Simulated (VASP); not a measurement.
Input for VASP

File POSCAR:
```
Ca
1
    0.0000000000     2.7900000000     2.7900000000
    2.7900000000     0.0000000000     2.7900000000
    2.7900000000     2.7900000000     0.0000000000
Ca
1
Direct
  0.0000000000   0.0000000000   0.0000000000
```

**KPOINTS**
```
Automatic mesh
0
Gamma
9 9 9
0 0 0
```

### INCAR
```
SYSTEM = Ca
PREC = Accurate
ENCUT = 400
EDIFF = 1E-6
NELM = 100
ALGO = Normal
LREAL = .FALSE.
LASPH = .TRUE.
ISMEAR = 1
SIGMA = 0.1
GGA = PE
LWAVE = .FALSE.
LCHARG = .FALSE.
ISIF = 2
NBANDS = 4
```

POTCAR, in this order: Ca_sv (PBE.64 set). Program: vasp_std.

The resulting files:

**standard output**
```
 POSCAR found type information on POSCAR Ca
 POSCAR found :  1 types and       1 ions
 Reading from existing POTCAR
 Reading from existing POTCAR
 LDA part: xc-table for (Slater+PW92), standard interpolation

 -----------------------------------------------------------------------------
|                                                                             |
|     EEEEEEE  RRRRRR   RRRRRR   OOOOOOO  RRRRRR      ###     ###     ###     |
|     E        R     R  R     R  O     O  R     R     ###     ###     ###     |
|     E        R     R  R     R  O     O  R     R     ###     ###     ###     |
|     EEEEE    RRRRRR   RRRRRR   O     O  RRRRRR       #       #       #      |
|     E        R   R    R   R    O     O  R   R                               |
|     E        R    R   R    R   O     O  R    R      ###     ###     ###     |
|     EEEEEEE  R     R  R     R  OOOOOOO  R     R     ###     ###     ###     |
|                                                                             |
|     The number of bands is not sufficient to hold all electrons. I am       |
|     sorry, but this calculation does not make sense. If you want to         |
|     calculate only selected states, you need to set either EFERMI or        |
|     EREF. EREF specifies around which energy states are supposed to be      |
|     calculated.                                                             |
|     I found NBANDS = 4, NELECT = 10.                                        |
|                                                                             |
|       ---->  I REFUSE TO CONTINUE WITH THIS SICK JOB ... BYE!!! <----       |
|                                                                             |
 -----------------------------------------------------------------------------
```

Question: From input and log, find the fault in this run and mend it.

Answer: The cause: NBANDS is too small to hold all electrons. VASP stops with an error: The number of bands is not sufficient to hold all electrons. I am sorry, but this calculation does not make sense. If you want to calculate only selected states, you need to set either EFERMI or EREF. EREF specifies around which energy states are supposed to be calculated. I found NBANDS = 4, NELECT = 10. ----> I REFUSE TO CONTINUE WITH THIS SICK JOB ... BYE!!! <---- To mend it, remove NBANDS.

The mended run (PBE GGA, plane waves, VASP's PBE PAW potentials (set 64)) converges, and its OSZICAR ends with
```
   1 F= -.19257946E+01 E0= -.19254751E+01  d E =-.958467E-03
```

The compound is Ca in the fcc structure. The cell was not relaxed at this level.
